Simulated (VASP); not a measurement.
These are PBE GGA, VASP's PBE PAW potentials (set 64) (plane waves; VASP) values and carry that method's errors.

VASP ran on this input.

### KPOINTS
```
Automatic
0
gamma
 13 13 13
0 0 0
```

File POSCAR:
```
C
1
    0.0000000000     1.7554500000     1.7554500000
    1.7554500000     0.0000000000     1.7554500000
    1.7554500000     1.7554500000     0.0000000000
C
2
Direct
  0.5056240000   0.4958900000   0.4917300000
  0.7443760000   0.7541100000   0.7582700000
```

### INCAR
```
SYSTEM  =  C
PREC  =  Accurate; ENCUT  =  400; LREAL  =  .FALSE.
LASPH  =  .TRUE.
EDIFF  =  1E-6; NELM  =  100; ALGO  =  Normal
ISMEAR  =  -1; SIGMA  =  0.05
GGA  =  PE
ISIF  =  2
LWAVE  =  .FALSE.; LCHARG  =  .FALSE.
```

POTCAR, in this order: C (PBE.64 set). Program: vasp_std.

Output of the run:

OSZICAR:
```
       N       E                     dE             d eps       ncg     rms          rms(c)
DAV:   1    -0.653168227818E+01   -0.65317E+01   -0.44188E+03 19984   0.778E+02
DAV:   2    -0.187794634141E+02   -0.12248E+02   -0.11798E+02 28360   0.905E+01
DAV:   3    -0.188356568729E+02   -0.56193E-01   -0.56193E-01 18664   0.752E+00
DAV:   4    -0.188357155109E+02   -0.58638E-04   -0.58638E-04 25672   0.239E-01
DAV:   5    -0.188357155272E+02   -0.16359E-07   -0.16358E-07 18480   0.270E-03    0.597E+00
DAV:   6    -0.182923669124E+02    0.54335E+00   -0.40779E-01 18256   0.514E+00    0.361E+00
DAV:   7    -0.181079845429E+02    0.18438E+00   -0.45233E-01 20672   0.552E+00    0.862E-01
DAV:   8    -0.181093309068E+02   -0.13464E-02   -0.18103E-03 18104   0.486E-01    0.493E-02
DAV:   9    -0.181093445617E+02   -0.13655E-04   -0.12868E-04 25544   0.100E-01    0.284E-02
DAV:  10    -0.181093572152E+02   -0.12654E-04   -0.12533E-05 18464   0.417E-02    0.664E-03
DAV:  11    -0.181093570333E+02    0.18193E-06   -0.45653E-08 11752   0.249E-03
   1 F= -.18109357E+02 E0= -.18109357E+02  d E =-.460236E-10
```

OUTCAR:
```
------------------------ aborting loop because EDIFF is reached ----------------------------------------
  FORCE on cell =-STRESS in cart. coord.  units (eV):
  Direction    XX          YY          ZZ          XY          YZ          ZX
  --------------------------------------------------------------------------------------
  Total        1.4473236      1.4909258      1.4923574      0.0553778     -0.2740290     -0.0707619
  in kB      214.3289525    220.7858498    220.9978443      8.2007037    -40.5799663    -10.4788790
  external PRESSURE =     218.7042155 kB  Pullay stress =       0.0000000 kB
  volume of cell :       10.82
      direct lattice vectors                 reciprocal lattice vectors
     0.000000000  1.755450000  1.755450000    -0.284827252  0.284827252  0.284827252
     1.755450000  0.000000000  1.755450000     0.284827252 -0.284827252  0.284827252
     1.755450000  1.755450000  0.000000000     0.284827252  0.284827252 -0.284827252
 POSITION                                       TOTAL-FORCE (eV/Angst)
 -----------------------------------------------------------------------------------
      1.73372      1.75081      1.75811         1.780601      0.413150     -0.274000
      2.65491      2.63782      2.63052        -1.780601     -0.413150      0.274000
 -----------------------------------------------------------------------------------
    total drift:                               -0.000000     -0.000000     -0.000000
  FREE ENERGIE OF THE ION-ELECTRON SYSTEM (eV)
  ---------------------------------------------------
  free  energy   TOTEN  =       -18.1093570333 eV

  energy  without entropy=      -18.1093570333  energy(sigma->0) =      -18.10935703
```
(Selected blocks of OUTCAR.)

At this cut-off the stress carries a Pulay error, which pulls relaxed volumes low.

The structure comes from a computed database's C entry; how it stands against other phases isn't given here. The cell was not relaxed at this level, atoms are displaced from their ideal sites.
